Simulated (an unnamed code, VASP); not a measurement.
# HfS2: VASP beside the unnamed code

Wanted: the spread between two codes on one cell, functional and k mesh. The cell is taken from a series of runs on this material, whose earlier steps may have relaxed, scaled, displaced or heated it; both programs get it as it stands.

Program: the unnamed code. Level of theory: plane waves, with VASP 6.6.1 beside it; PBE. Results are calculated unless marked as measured.

## Step 1: Set-up

The cell holds 3 atoms: 1 Hf and 2 S. Cell: a = 3.688 Å, b = 3.661 Å, c = 29.504 Å, α = 90.0°, β = 90.0°, γ = 120.2°. Vacuum lies along c.

## Step 2: unnamed code: zone-centre phonons, PBE, pair 1

The unnamed code runs on its PAW soft_1 files.

Second derivatives magnify differences that forces hide, and they need a tight electronic threshold.

input.yaml reads:

```yaml
crystal:
  lattice:
    - [3.6884475614, 0.0, 0.0]
    - [-1.8442237807, 3.1626626621, 0.0]
    - [0.0, 0.0, 29.504]
  atoms:
    - { symbol: Hf, position: [0.0, 0.0, 0.3389370933] }
    - { symbol: S, position: [0.3340303218, 0.6680606436, 0.3876777275] }
    - { symbol: S, position: [0.6659696782, 0.3319393564, 0.2901964591] }
  periodic: [true, true, false]
kpoints:
  mp_grid: { grid: [9, 9, 1] }
hamiltonian:
  xc: pbe
  pseudopotentials: { kind: paw, paw: { folder: soft_1 } }
scf:
  occupations: { method: fixed }
output:
  eigenvalues: true
phonons:
  method: dfpt
```

Run with:

```bash
dft run input.yaml --threads 4 --pin off --max-ram 16384MiB --backend cpu --events-out ev --progress --plain --runs-dir out
```

Numbers of over 12 decimals in the logs are rounded to 6 here.

The log of the run:

```text
Warning: crystal.symmetry: narrowed to the stabiliser of the run's FFT grids — unitary ops 4 → 2. A phonons.method: dfpt run fills in the rows of the dynamical matrix that it does not solve by its symmetry operations, which is exact only for operations that map its FFT grids onto themselves: filled in by any other, the frequencies could depend on the order in which like atoms are typed, or, by more than the grids' own error, on where the crystal sits among the grids' points. Excluded: 2 operations. The run can therefore solve more perturbations, solve them on more k-points, or both, and cost more. [rest of the remark cut]
Engine: dft, aarch64-unknown-linux-gnu
Pseudopotentials: kind: paw
Pseudopotential: Hf, paw, valence charge 26, recommended cutoff 420 eV (normal), soft_1/Hf.paw
Pseudopotential: S, paw, valence charge 6, recommended cutoff 420 eV (normal), soft_1/S.paw
Functional definition: PBE
  parameter kappa = 0.804
  parameter beta = 0.066725
  exchange = pbe_x(kappa = kappa, mu = beta*pi^2/3)
  correlation = pbe_c(beta = beta)
Crystal: 3 atoms, lattice volume = 344.173 Å³
Basis set: ecut = 420 eV, 6675 PW (Γ), exchange–correlation on 50×50×400 points (8 copies of the dense FFT grid, shifted against one another)
Bands: 23, of which v1, the nominal top of the filled ones, is band 19 counted from 1 (18 counted from 0)
Symmetry: 4 space group operations
k-points: 25 of 81 (irreducible under 2 space group operations, time reversal used)
Non-local potential: Hf, projectors of the file, l = 0: 3, l = 1: 2, l = 2: 2, l = 3: 3
Non-local potential: S, projectors of the file, l = 0: 2, l = 1: 2, l = 2: 1
PAW form: soft (Blöchl's): semilocal exchange-correlation on the pseudo side does not see the compensation charge
PAW one-centre angular grid: Hf, 590 points (default); XC on 64 Gauss nodes
PAW one-centre angular grid: S, 110 points (default); XC on 64 Gauss nodes
Initial density: superposition of atomic densities (neutral atoms: chi_scale 0, normalization atom)
Initial wavefunctions: pseudopotential atomic-orbital guess
Functional: x = pbe(κ = 0.804, μ = 0.219515), c = pbe(β = 0.066725)
SCF iter   1: F=—  HF=-17531.987878 eV  |F-HF|=—  |Δ(HF+E_count)|=         —  Δρ=2.37e-2  dr2=3.22e0  ethr=3.10e-3  ⟨swp⟩=7.6  Hψ=3373  notcnv=0  defer=38
preconditioner: auto → none  [insulator: Δε(μ)=2.364 eV  Ē_g=11.516 eV  n_scr=16 (ndim 8)  ℏωp=11.0 eV  f_vac=0.774  ε∞_Penn≈1.9]
SCF iter   2: F=—  HF=-17531.296715 eV  |F-HF|=—  |Δ(HF+E_count)|=   6.91e-1  Δρ=1.32e-2  dr2=1.21e0  ethr=3.10e-3  ⟨swp⟩=4.3  Hψ=1629  notcnv=0  defer=43
SCF iter   3: F=—  HF=-17531.080654 eV  |F-HF|=—  |Δ(HF+E_count)|=   2.16e-1  Δρ=6.30e-3  dr2=2.42e-1  ethr=3.10e-3  ⟨swp⟩=4.3  Hψ=1350  notcnv=0  defer=46
SCF iter   4: F=—  HF=-17531.044058 eV  |F-HF|=—  |Δ(HF+E_count)|=   3.66e-2  Δρ=3.12e-3  dr2=2.38e-2  ethr=6.36e-4  ⟨swp⟩=3.6  Hψ=1123  notcnv=0  defer=49
SCF iter   5: F=—  HF=-17531.045769 eV  |F-HF|=—  |Δ(HF+E_count)|=   1.71e-3  Δρ=7.52e-4  dr2=1.15e-3  ethr=6.27e-5  ⟨swp⟩=3.9  Hψ=1405  notcnv=0  defer=50
SCF iter   6: F=—  HF=-17531.045288 eV  |F-HF|=—  |Δ(HF+E_count)|=   4.81e-4  Δρ=1.84e-4  dr2=2.11e-4  ethr=3.03e-6  ⟨swp⟩=2.9  Hψ=1305  notcnv=0  defer=50
SCF iter   7: F=—  HF=-17531.045252 eV  |F-HF|=—  |Δ(HF+E_count)|=   3.61e-5  Δρ=4.78e-5  dr2=4.44e-6  ethr=5.54e-7  ⟨swp⟩=3.4  Hψ=1230  notcnv=0  defer=50
SCF iter   8: F=—  HF=-17531.045256 eV  |F-HF|=—  |Δ(HF+E_count)|=   3.59e-6  Δρ=1.17e-5  dr2=4.81e-7  ethr=1.17e-8  ⟨swp⟩=3.2  Hψ=1295  notcnv=0  defer=49
SCF iter   9: F=—  HF=-17531.045226 eV  |F-HF|=—  |Δ(HF+E_count)|=   2.94e-5  Δρ=3.82e-6  dr2=1.30e-7  ethr=1.27e-9  ⟨swp⟩=3.3  Hψ=1219  notcnv=0  defer=49
SCF iter  10: F=—  HF=-17531.045226 eV  |F-HF|=—  |Δ(HF+E_count)|=   2.23e-8  Δρ=1.31e-6  dr2=1.27e-8  ethr=3.42e-10  ⟨swp⟩=2.7  Hψ=885  notcnv=0  defer=49
SCF iter  11: F=—  HF=-17531.045226 eV  |F-HF|=—  |Δ(HF+E_count)|=  7.49e-10  Δρ=2.33e-7  dr2=1.94e-10  ethr=3.35e-11  ⟨swp⟩=3.2  Hψ=1158  notcnv=0  defer=49
SCF iter  12: F=-17531.045226 eV  HF=-17531.045226 eV  |F-HF|=8.73e-11  |Δ(HF+E_count)|=  4.37e-11  Δρ=9.99e-8  dr2=2.19e-11  ethr=1.00e-12  ⟨swp⟩=22.4  Hψ=6544  notcnv=0
SCF 1 converged in 12 iterations: F = -17531.045226 eV  dr2 = 2.19e-11
  greatest PAW one-centre occupation: 0.999 electrons in one spin orbital (limit 2), on the Hf atom at site 0 (counted from 0), in its partial waves of l = 0
DFPT response loops at Γ: preconditioner auto → none (the input reference at scf.mixing.eps_inf says where Resta's filter doesn't serve); β = 0.50; Broyden in place of MSR1
SCF converged after 12 iterations
Free energy (F): -17531.045226 eV
Harris-Foulkes:  -17531.045226 eV  (|F-HF|=8.73e-11)
Internal energy: -17531.045226 eV  (E = F + TS)
E sigma→0 (E₀):  -17531.045226 eV
Fermi energy:    -6.414978 eV
--- Per-component energies (eV) ---
  E_band       = -792.569696
  E_kinetic    = 614.501262
  E_local      = -78088.799344  (includes V_loc(G=0)·N_el)
  E_nonlocal   = 129.854737
  E_hartree    = 38524.382815
  E_xc         = -443.267951
  E_vxc        = -418.685276  (∫ρ·V_xc dr)
  E_paw        = -8914.496435  (= ΣΔE_a)
  E_vpaw       = -78.206452  (= ΣTr[D̂ρ^β])
  E_aug_tail   = 0.000080  (compensation charges beyond the density's cutoff)
  E_ewald      = 30646.779609
  E_smearing   = -0.000000  (= −TS)
  E_closure    = -0.000000  (closes the sum)
  Σ components = -17531.045226   (vs F -17531.045226, Δ=0.00e0)
--- Band table (eV; the first three rows and the last of 25) ---
  k-point 0: bands = [... 15 lower, -9.0112, -7.2126, -6.4683, -6.4150, -4.4000, -4.3219, -3.5874, -1.1169]
  k-point 1: bands = [... 15 lower, -8.9977, -7.2108, -6.9616, -6.7871, -4.3295, -3.9943, -3.3230, -1.3298]
  k-point 2: bands = [... 15 lower, -8.8491, -8.4842, -7.2711, -6.8240, -4.6075, -3.2971, -2.8555, -1.5040]
  k-point 24: bands = [... 15 lower, -8.9202, -8.6104, -8.3456, -7.3222, -3.8525, -3.4378, -2.4044, -1.2482]
--- Phonons (Γ-DFPT): 9 representative perturbations + reference, on 25 of 81 k-points (Σ response iterations 42) ---
  ASR residual: 6.486e-5 → 0.000e0 eV/Å²; symmetrization residual: 6.844e-6 eV/Å²
  The last average, over the group as it would stand without the narrowing to the FFT grids, took up to 2.884e-6 eV/Å² of the zone centre's force constants
  ASR residual per site (eV/Å²): 4.83e-5 6.49e-5 5.92e-5
  Γ frequencies (cm⁻¹): 0.00 0.00 0.00 138.42 141.20 248.85 250.41 309.78 311.42
  non-analytic LO–TO correction: not included (Born effective charges unavailable; polar crystals: no LO–TO splitting at Γ)
```

Wall time 54 s (4 threads of Arm Neoverse V2, shared host); peak memory 1.1 GiB.

[end of part 1 of 3]

[Lines on the potential files, build, host, timing and source positions are cut from VASP's logs without a mark.]

[Logs are printed without paths, hosts, clocks, repeated set-up lines and the standing remarks that a program may print on its own settings, such as how far it seeks lower states.]

[Hosts, paths, dates, database ids (printed as entryN), source tags and the programs' standing remarks are cut or masked in the printed files.]

[VASP runs that did not converge can be left out without a line of their own.]
